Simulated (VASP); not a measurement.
These are PBE GGA, VASP's PBE PAW potentials (set 64) (plane waves; VASP) values and carry that method's errors.

A VASP calculation is set up with these files.

**POSCAR**
```
Sb
1.0
  3.8129628808  -2.1430656296  -0.0405595207
  3.8129628808   2.1430656296  -0.0405595207
  2.6459396377   0.0000000000   3.4831110315
Sb
2
Cart
  2.4433848161  -0.0000000000   0.8092371979
  7.8284805832   0.0000000000   2.5927547922
```

File KPOINTS:
```
Regular mesh
0
gamma
 8 8 8
0 0 0
```

INCAR:
```
! general
SYSTEM  = Sb
PREC    = Accurate
ENCUT   = 500
LREAL   = .False.
LASPH   = .True.

! electronic loop
EDIFF   = 1E-6
NELM    = 100
ALGO    = Normal
LMAXMIX = 4

! smearing
ISMEAR  = 0
SIGMA   = 0.05

! functional
GGA     = PE

! ions
IBRION  = 2
NSW     = 40
ISIF    = 3
EDIFFG  = -0.02
PSTRESS = 50

! output
LWAVE   = .False.
LCHARG  = .False.
```

POTCAR, in this order: Sb (PBE.64 set). Program: vasp_std.

What VASP printed:

**OSZICAR**
```
       N       E                     dE             d eps       ncg     rms          rms(c)
DAV:   1     0.385374080571E+02    0.38537E+02   -0.35879E+03  1170   0.843E+02
DAV:   2    -0.650285131261E+01   -0.45040E+02   -0.44093E+02  1617   0.124E+02
DAV:   3    -0.818287136721E+01   -0.16800E+01   -0.16357E+01  1389   0.287E+01
DAV:   4    -0.819988556340E+01   -0.17014E-01   -0.17005E-01  1470   0.316E+00
DAV:   5    -0.820000649744E+01   -0.12093E-03   -0.12092E-03  1356   0.282E-01    0.313E+00
DAV:   6    -0.820006147162E+01   -0.54974E-04   -0.17820E-03  1373   0.389E-01    0.190E+00
DAV:   7    -0.820039652161E+01   -0.33505E-03   -0.46449E-03  1219   0.609E-01    0.819E-02
DAV:   8    -0.820050998871E+01   -0.11347E-03   -0.12643E-04  1384   0.887E-02    0.159E-02
DAV:   9    -0.820052650825E+01   -0.16520E-04   -0.19329E-05  1253   0.340E-02    0.335E-03
DAV:  10    -0.820052832220E+01   -0.18140E-05   -0.15630E-06  1267   0.888E-03    0.714E-04
DAV:  11    -0.820052831824E+01    0.39639E-08   -0.72978E-08   617   0.221E-03
   1 F= -.64097162E+01 E0= -.64092516E+01  d E =-.640972E+01
       N       E                     dE             d eps       ncg     rms          rms(c)
DAV:   1    -0.819110267141E+01    0.94257E-02   -0.13050E-02  1227   0.621E-01    0.929E-02
DAV:   2    -0.819084134802E+01    0.26132E-03   -0.24587E-04  1237   0.118E-01    0.538E-02
DAV:   3    -0.819070801874E+01    0.13333E-03   -0.29195E-04  1223   0.906E-02    0.167E-02
DAV:   4    -0.819070773141E+01    0.28733E-06   -0.30019E-06  1302   0.157E-02
   2 F= -.64097964E+01 E0= -.64093222E+01  d E =-.802682E-04
       N       E                     dE             d eps       ncg     rms          rms(c)
DAV:   1    -0.819470678248E+01   -0.39988E-02   -0.20022E-03  1228   0.243E-01    0.366E-02
DAV:   2    -0.819466456835E+01    0.42214E-04   -0.38120E-05  1251   0.464E-02    0.211E-02
DAV:   3    -0.819464033161E+01    0.24237E-04   -0.45189E-05  1221   0.356E-02    0.655E-03
DAV:   4    -0.819464029374E+01    0.37872E-07   -0.41860E-07   694   0.614E-03
   3 F= -.64098568E+01 E0= -.64093860E+01  d E =-.140640E-03
       N       E                     dE             d eps       ncg     rms          rms(c)
DAV:   1    -0.819399679147E+01    0.64354E-03   -0.19101E-03  1281   0.262E-01    0.116E-02
DAV:   2    -0.819399831896E+01   -0.15275E-05   -0.48324E-05  1246   0.581E-02    0.752E-03
DAV:   3    -0.819399668178E+01    0.16372E-05   -0.49592E-06  1289   0.137E-02    0.155E-03
DAV:   4    -0.819399670583E+01   -0.24048E-07   -0.16401E-07   595   0.355E-03
   4 F= -.64099220E+01 E0= -.64094471E+01  d E =-.652521E-04
```

File OUTCAR:
```
------------------------ aborting loop because EDIFF is reached ----------------------------------------
  FORCE on cell =-STRESS in cart. coord.  units (eV):
  Direction    XX          YY          ZZ          XY          YZ          ZX
  --------------------------------------------------------------------------------------
  Total        1.7812213      1.8012692      1.7990708     -0.0000000      0.0000000     -0.0066404
  in kB       49.9200326     50.4818897     50.4202777     -0.0000000      0.0000000     -0.1861032
  external PRESSURE =       0.2740667 kB  Pullay stress =      50.0000000 kB
  volume of cell :       57.17
      direct lattice vectors                 reciprocal lattice vectors
     3.805073221 -2.141404620 -0.042162421     0.130308200 -0.233491604 -0.098850079
     3.805073221  2.141404620 -0.042162421     0.130308200  0.233491604 -0.098850079
     2.638954408 -0.000000000  3.478777180     0.003158644  0.000000000  0.285061225
 POSITION                                       TOTAL-FORCE (eV/Angst)
 -----------------------------------------------------------------------------------
      2.43946     -0.00000      0.80794         0.016953     -0.000000      0.005615
      7.80964     -0.00000      2.58652        -0.016953      0.000000     -0.005615
 -----------------------------------------------------------------------------------
    total drift:                               -0.000000     -0.000000      0.000000
  FREE ENERGIE OF THE ION-ELECTRON SYSTEM (eV)
  ---------------------------------------------------
  free  energy   TOTEN  =        -8.1939967058 eV

  energy  without entropy=       -8.1930468276  energy(sigma->0) =       -8.19352177
  enthalpy is  TOTEN    =        -6.4099220451 eV   P V=        1.7840746607

 reached required accuracy - stopping structural energy minimisation
```
(Selected blocks of OUTCAR.)

### CONTCAR
```
Sb
   1.00000000000000
     3.8050732213387812   -2.1414046202575485   -0.0421624212508883
     3.8050732213387812    2.1414046202575485   -0.0421624212508883
     2.6389544078228724   -0.0000000000000000    3.4787771798705243
  Sb
     2
Direct
     0.2380169743564795    0.2380169743564795    0.2380169743560518
     0.7619830256435205    0.7619830256435205    0.7619830256439482
```

**OUTCAR**
```
 val. band max:        7.9690890812   @ k =   0.3750   0.2500   0.2500

 cond. band min:       7.9771478351   @ k =  -0.3750   0.5000   0.3750


 Fermi energy:         7.9699222407

 k-point     1 :       0.0000    0.0000    0.0000
  band No.  band energies     occupation
      1      -5.0984      2.00000
      2       3.4852      2.00000
      3       5.9245      2.00000
      4       6.0205      2.00000
      5       6.0205      2.00000
      6      10.4925      0.00000
      7      10.9028      0.00000
      8      10.9028      0.00000
      9      12.7481      0.00000

 k-point     2 :       0.1250    0.0000   -0.0000
  band No.  band energies     occupation
      1      -4.9186      2.00000
      2       2.5705      2.00000
      3       5.9554      2.00000
      4       6.0167      2.00000
      5       6.5178      2.00000
      6      10.1553      0.00000
      7      10.3382      0.00000
      8      10.4180      0.00000
      9      12.3961      0.00000

 k-point     3 :       0.2500    0.0000   -0.0000
  band No.  band energies     occupation
      1      -4.3829      2.00000
      2       0.9182      2.00000
      3       6.0452      2.00000
      4       6.0454      2.00000
      5       7.0706      2.00000
      6       9.1974      0.00000
      7       9.2695      0.00000
      8       9.4687      0.00000
      9      12.8972      0.00000

 k-point     4 :       0.3750    0.0000    0.0000
  band No.  band energies     occupation
      1      -3.5079      2.00000
      2      -0.7505      2.00000
      3       6.1504      2.00000
      4       6.2550      2.00000
      5       7.3804      2.00000
      6       8.2419      0.00000
      7       8.3820      0.00000
      8       8.6247      0.00000
      9      14.3644      0.00000

 k-point     5 :       0.5000    0.0000   -0.0000
  band No.  band energies     occupation
      1      -2.5344      2.00000
      2      -2.0043      2.00000
      3       6.2347      2.00000
...
```

Unless said otherwise, spin-orbit coupling is left out, though it shifts the bands of the heavy elements here.

The compound is Sb in the a7 structure. This run relaxes it under an external pressure of 5 GPa. Symmetry was kept, so distortions that lower it aren't found. The result is metallic: the printed band maximum and minimum are only the mesh's levels just below and above the Fermi energy, not the edges of a gap.
